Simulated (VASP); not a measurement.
Input:

```xyz
2
Lattice="0.0386 2.5700 2.5700 2.5700 0.0386 2.5700 2.6086 2.6086 0.0000" Properties=species:S:1:pos:R:3 pbc="T T T"
Li     0.0000     0.0000     0.0000
Cl     2.6086     2.6086     2.5700
```

These are PBE GGA, VASP's PBE PAW potentials (set 64) (plane waves; VASP) values and carry that method's errors. Numerical set-up: 600 eV cut-off, 8×8×8 Γ-centred mesh, Gaussian smearing of 0.050 eV, potentials Li_sv Cl.

### Question
What does the run give for the energy per atom (σ→0), band gap (on the k-mesh) with the smallest direct gap where there is one?

### Answer

The band gap (on the k-mesh) comes out as 6.21 eV, the smallest direct gap (on the k-mesh) comes out as 6.21 eV and the energy per atom (σ→0) comes out as -3.692 eV/atom.

Only differences to runs with the same potentials and settings are physical.

The compound is LiCl in the rock salt structure. This cell was strained or had an atom moved on purpose.
